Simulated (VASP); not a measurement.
Computed with PBE GGA, VASP's PBE PAW potentials (set 64) (plane waves; VASP).

VASP input:

### INCAR
```
SYSTEM  =  SrTe
PREC  =  Accurate; ENCUT  =  400; LREAL  =  F
LASPH  =  T
EDIFF  =  1E-6; NELM  =  100; ALGO  =  Normal
IMIX  =  4; AMIX  =  1.0; BMIX  =  0.0001
LMAXMIX  =  4
ISMEAR  =  0; SIGMA  =  0.05
GGA  =  PE
ISIF  =  2
LWAVE  =  F; LCHARG  =  F
```

### POSCAR
```
SrTe
1
    0.0000000000     3.3966000000     3.3966000000
    3.3966000000     0.0000000000     3.3966000000
    3.3966000000     3.3966000000     0.0000000000
Sr Te
1 1
Direct
  0.0000000000   0.0000000000   0.0000000000
  0.5000000000   0.5000000000   0.5000000000
```

### KPOINTS
```
Automatic mesh
0
Gamma
6 6 6
0 0 0
```

POTCAR, in this order: Sr_sv Te (PBE.64 set). Program: vasp_std.

The resulting files:

**OSZICAR**
```
       N       E                     dE             d eps       ncg     rms          rms(c)
DAV:   1     0.651409408835E+02    0.65141E+02   -0.59947E+03   384   0.937E+02
DAV:   2    -0.440466188175E+01   -0.69546E+02   -0.64877E+02   480   0.183E+02
DAV:   3    -0.820069459771E+01   -0.37960E+01   -0.37796E+01   496   0.413E+01
DAV:   4    -0.836376518705E+01   -0.16307E+00   -0.16296E+00   608   0.882E+00
DAV:   5    -0.836658402084E+01   -0.28188E-02   -0.28186E-02   496   0.119E+00    0.136E+01
DAV:   6    -0.845564950758E+01   -0.89065E-01   -0.31168E+00   480   0.844E+00    0.125E+01
DAV:   7    -0.826001501387E+01    0.19563E+00   -0.16478E+00   448   0.782E+00    0.198E+00
DAV:   8    -0.825483085063E+01    0.51842E-02   -0.17349E-01   440   0.278E+00    0.111E+00
DAV:   9    -0.825737518521E+01   -0.25443E-02   -0.94532E-03   484   0.763E-01    0.726E-01
DAV:  10    -0.825917954779E+01   -0.18044E-02   -0.38560E-03   704   0.453E-01    0.227E-01
DAV:  11    -0.825945306121E+01   -0.27351E-03   -0.25414E-04   612   0.106E-01    0.176E-01
DAV:  12    -0.825947591417E+01   -0.22853E-04   -0.67833E-05   640   0.410E-02    0.531E-02
DAV:  13    -0.825948141986E+01   -0.55057E-05   -0.77454E-06   484   0.217E-02    0.319E-02
DAV:  14    -0.825948167424E+01   -0.25438E-06   -0.48574E-07   352   0.633E-03
   1 F= -.82594817E+01 E0= -.82594817E+01  d E =-.141458E-17
```

**OUTCAR**
```
------------------------ aborting loop because EDIFF is reached ----------------------------------------
  FORCE on cell =-STRESS in cart. coord.  units (eV):
  Direction    XX          YY          ZZ          XY          YZ          ZX
  --------------------------------------------------------------------------------------
  Total       -0.4569244     -0.4569244     -0.4569244     -0.0000000      0.0000000      0.0000000
  in kB       -9.3409655     -9.3409655     -9.3409655     -0.0000000      0.0000000      0.0000000
  external PRESSURE =      -9.3409655 kB  Pullay stress =       0.0000000 kB
  volume of cell :       78.37
      direct lattice vectors                 reciprocal lattice vectors
     0.000000000  3.396600000  3.396600000    -0.147206030  0.147206030  0.147206030
     3.396600000  0.000000000  3.396600000     0.147206030 -0.147206030  0.147206030
     3.396600000  3.396600000  0.000000000     0.147206030  0.147206030 -0.147206030
 POSITION                                       TOTAL-FORCE (eV/Angst)
 -----------------------------------------------------------------------------------
      0.00000      0.00000      0.00000         0.000000     -0.000000      0.000000
      3.39660      3.39660      3.39660        -0.000000      0.000000     -0.000000
 -----------------------------------------------------------------------------------
    total drift:                                0.000000     -0.000000     -0.000000
  FREE ENERGIE OF THE ION-ELECTRON SYSTEM (eV)
  ---------------------------------------------------
  free  energy   TOTEN  =        -8.2594816742 eV

  energy  without entropy=       -8.2594816742  energy(sigma->0) =       -8.25948167
```
(Selected blocks of OUTCAR.)

The compound is SrTe in the rock salt structure. The cell was not relaxed at this level. The run is one of a series of settings (AMIX = 1.0, BMIX = 0.0001, IMIX = 4 against the base run), some of them coarse on purpose.
